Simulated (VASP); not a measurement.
Calculation: PBE GGA with D4 dispersion, VASP's PBE PAW potentials (set 64) (plane waves; VASP).

Input for VASP

File POSCAR:
```
PbO2
1
    5.0183328060     0.0000000000     0.0000000000
    0.0000000000     5.0183328060     0.0000000000
    0.0000000000     0.0000000000     3.4436216508
Pb O
2 4
Direct
  0.0000000000   0.0000000000   0.0000000000
  0.5000000000   0.5000000000   0.5000000000
  0.3071975246   0.3071975246   0.0000000000
  0.8071975246   0.1928024754   0.5000000000
  0.1928024754   0.8071975246   0.5000000000
  0.6928024754   0.6928024754   0.0000000000
```

### INCAR
```
SYSTEM = PbO2
PREC = Accurate; ENCUT = 520; LREAL = .FALSE.
LASPH = .TRUE.; ICHARG = 11
EDIFF = 1E-7; NELM = 100; ALGO = Normal
LMAXMIX = 4
ISMEAR = 0; SIGMA = 0.05
GGA = PE; IVDW = 13
LWAVE = .FALSE.; LCHARG = .FALSE.; LORBIT = 11
```

**KPOINTS**
```
k-points along high-symmetry lines
10
Line-mode
Reciprocal
  0.000000   0.000000   0.000000 ! GAMMA
  0.000000   0.500000   0.000000 ! X

  0.000000   0.500000   0.000000 ! X
  0.500000   0.500000   0.000000 ! M

  0.500000   0.500000   0.000000 ! M
  0.000000   0.000000   0.000000 ! GAMMA

  0.000000   0.000000   0.000000 ! GAMMA
  0.000000   0.000000   0.500000 ! Z

  0.000000   0.000000   0.500000 ! Z
  0.000000   0.500000   0.500000 ! R

  0.000000   0.500000   0.500000 ! R
  0.500000   0.500000   0.500000 ! A

  0.500000   0.500000   0.500000 ! A
  0.000000   0.000000   0.500000 ! Z

  0.000000   0.500000   0.000000 ! X
  0.000000   0.500000   0.500000 ! R

  0.500000   0.500000   0.000000 ! M
  0.500000   0.500000   0.500000 ! A
```

POTCAR, in this order: Pb_d O (PBE.64 set). Program: vasp_std. Read from the step before: CHGCAR.

What VASP printed:

OUTCAR:
```
 ion  position               nearest neighbor table
   1  0.000  0.000  0.000-   3 2.18   6 2.18   5 2.20   4 2.20   4 2.20   5 2.20   2 3.94   2 3.94
                             2 3.94   2 3.94   2 3.94   2 3.94   2 3.94   2 3.94
   2  0.500  0.500  0.500-   4 2.18   5 2.18   3 2.20   6 2.20   3 2.20   6 2.20   1 3.94   1 3.94
                             1 3.94   1 3.94   1 3.94   1 3.94   1 3.94   1 3.94
   3  0.307  0.307  0.000-   1 2.18   2 2.20   2 2.20
   4  0.807  0.193  0.500-   2 2.18   1 2.20   1 2.20
   5  0.193  0.807  0.500-   2 2.18   1 2.20   1 2.20
   6  0.693  0.693  0.000-   1 2.18   2 2.20   2 2.20
  LATTYP: Found a simple tetragonal cell.
 ALAT       =     5.0183328060
 C/A-ratio  =     0.6862083054
 Subroutine PRICEL returns:
 Original cell was already a primitive cell.
 Subroutine GETGRP returns: Found 16 space group operations
The static configuration has the point symmetry D_2h.
 The point group associated with its full space group is D_4h.
The dynamic configuration has the point symmetry D_2h.
 Subroutine INISYM returns: Found 16 space group operations
   k-points           NKPTS =     90   k-points in BZ     NKDIM =     90   number of bands    NBANDS=     31
   number of dos      NEDOS =    301   number of ions     NIONS =      6
   total plane-waves  NPLWV =  44800
   dimension x,y,z NGX =    40 NGY =   40 NGZ =   28
   dimension x,y,z NGXF=    80 NGYF=   80 NGZF=   56
   ions per type =               2   4
   PREC   = accura    normal or accurate (medium, high low for compatibility)
   ISTART =      0    job   : 0-new  1-cont  2-samecut
   ICHARG =     11    charge: 1-file 2-atom 10-const
   ISPIN  =      1    spin polarized calculation?
   LNONCOLLINEAR =      F non collinear calculations
   LSORBIT =      F    spin-orbit coupling
   INIWAV =      1    electr: 0-lowe 1-rand  2-diag
   ENCUT  =  520.0 eV  38.22 Ry    6.18 a.u.   9.33  9.33  6.40*2*pi/ulx,y,z
   NELM   =    100;   NELMIN=  2; NELMDL= -5     # of ELM steps
   EDIFF  = 0.1E-06   stopping-criterion for ELM
   LREAL  =      F    real-space projection
   NLSPLINE    = F    spline interpolate recip. space projectors
   LMAXMIX     =    4 max onsite mixed and CHGCAR
   VOSKOWN=      0    Vosko Wilk Nusair interpolation
   EDIFFG = 0.1E-05   stopping-criterion for IOM
   NSW    =      0    number of steps for IOM
   NBLOCK =      1;   KBLOCK =      1    inner block; outer block
   IBRION =     -1    ionic relax: 0-MD 1-quasi-New 2-CG
   NFREE  =      0    steps in history (QN), initial steepest desc. (CG)
   ISIF   =      2    stress and relaxation
   ISYM   =      2    0-nonsym 1-usesym 2-fastsym
   TEIN   =    0.0    initial temperature
   TEBEG  =    0.0;   TEEND  =   0.0 temperature during run
   SMASS  =  -3.00    Nose mass-parameter (am)
   PSTRESS=    0.0 pullay stress
   NELECT =      52.0000    total number of electrons
   EFERMI =   0.00;   METHOD = LEGACY
   ISMEAR =     0;   SIGMA  =   0.05  broadening in eV -4-tet -1-fermi 0-gaus
   IALGO  =     38    algorithm
   LDIAG  =      T    sub-space diagonalisation (order eigenvalues)
   IMIX   =      4    mixing-type and parameters
     AMIX     =   0.40;   BMIX     =  1.00
     AMIX_MAG =   1.60;   BMIX_MAG =  1.00
     AMIN     =   0.10
   GGA     = PE    functional components
   VOSKOWN =     0    Vosko Wilk Nusair interpolation
   LHFCALC =     F    Hartree Fock is set to
   LHFONE  =     F    Hartree Fock one center treatment
   AEXX    =    0.0000 exact exchange contribution
   IVDW    =    13    specifies the selected vdW correction
   LEPSILON=     F    determine dielectric tensor
   LRPA    =     F    only Hartree local field effects (RPA)
  energy-cutoff  :      520.00
  volume of cell :       86.72
      direct lattice vectors                 reciprocal lattice vectors
     5.018332806  0.000000000  0.000000000     0.199269367  0.000000000  0.000000000
     0.000000000  5.018332806  0.000000000     0.000000000  0.199269367  0.000000000
     0.000000000  0.000000000  3.443621651     0.000000000  0.000000000  0.290391948
 k-point     1 :   0.0000 0.0000 0.0000  plane waves:    2337
 k-point     2 :   0.0000 0.0556 0.0000  plane waves:    2361
...
```

File OSZICAR:
```
       N       E                     dE             d eps       ncg     rms          rms(c)
DAV:   1     0.670091712398E+03    0.67009E+03   -0.26505E+04  5580   0.204E+03
DAV:   2     0.597785908702E+02   -0.61031E+03   -0.59133E+03  6107   0.555E+02
DAV:   3    -0.276135856613E+02   -0.87392E+02   -0.85728E+02  7209   0.226E+02
DAV:   4    -0.314693131678E+02   -0.38557E+01   -0.38377E+01  6550   0.505E+01
DAV:   5    -0.316420463966E+02   -0.17273E+00   -0.17268E+00  7705   0.104E+01
DAV:   6    -0.316474654050E+02   -0.54190E-02   -0.54189E-02  7135   0.171E+00
DAV:   7    -0.316476741963E+02   -0.20879E-03   -0.20879E-03  7996   0.275E-01
DAV:   8    -0.316476760529E+02   -0.18566E-05   -0.18564E-05  7155   0.278E-02
DAV:   9    -0.316476760852E+02   -0.32303E-07   -0.32227E-07  5892   0.408E-03
   1 F= -.33170893E+02 E0= -.33170143E+02  d E =-.149868E-02
```

### OUTCAR
```
 val. band max:        3.9307544274   @ k =   0.1111   0.1111   0.0000

 cond. band min:       3.9791617786   @ k =   0.0000   0.0000   0.1111



 k-point     1 :       0.0000    0.0000    0.0000
  band No.  band energies     occupation
      1     -14.1183      2.00000
      2     -14.0538      2.00000
      3     -12.4478      2.00000
      4     -12.4478      2.00000
      5     -11.5400      2.00000
      6     -11.3601      2.00000
      7     -11.3235      2.00000
      8     -11.3235      2.00000
      9     -11.1704      2.00000
     10     -11.0680      2.00000
     11     -11.0374      2.00000
     12     -11.0025      2.00000
     13     -11.0025      2.00000
     14      -8.9799      2.00000
     15      -4.0117      2.00000
     16       0.7153      2.00000
     17       0.8008      2.00000
     18       0.8008      2.00000
     19       1.9072      2.00000
     20       2.0065      2.00000
     21       2.2764      2.00000
     22       3.2616      2.00000
     23       3.3563      2.00000
     24       3.3563      2.00000
     25       3.4286      2.00000
     26       3.4286      2.00000
     27       4.0804      0.00330
     28       8.0339      0.00000
     29       9.7709      0.00000
     30       9.7709      0.00000
     31      13.6211      0.00000

 k-point     2 :       0.0000    0.0556    0.0000
  band No.  band energies     occupation
      1     -14.1104      2.00000
      2     -14.0487      2.00000
      3     -12.4845      2.00000
      4     -12.4655      2.00000
      5     -11.4997      2.00000
      6     -11.3548      2.00000
      7     -11.3231      2.00000
      8     -11.3230      2.00000
      9     -11.1692      2.00000
     10     -11.0637      2.00000
     11     -11.0382      2.00000
     12     -11.0031      2.00000
     13     -11.0030      2.00000
     14      -8.9916      2.00000
     15      -3.9926      2.00000
     16       0.6557      2.00000
     17       0.7261      2.00000
     18       0.8149      2.00000
...
```

The density is held fixed in this step, so its total energy and stress have no physical meaning. Unless said otherwise, spin-orbit coupling is left out, though it shifts the bands of the heavy elements here.

The compound is PbO2 in the rutile structure. It was relaxed first.

The band edges in the log are sorted by the Fermi level, not by band number, and don't give the gap here. The level at 3.979 eV, printed as the conduction band minimum, is the top of band 26, the last band that the 52 electrons fill. The lowest level of band 27 at the sampled points is 3.992 eV, only 0.012 eV higher and less than the smearing width. With 10 points per segment, the two bands may well touch or cross between the points, so this small difference doesn't show a true gap. A finer path near these points would be needed to tell a tiny gap from a semimetal.
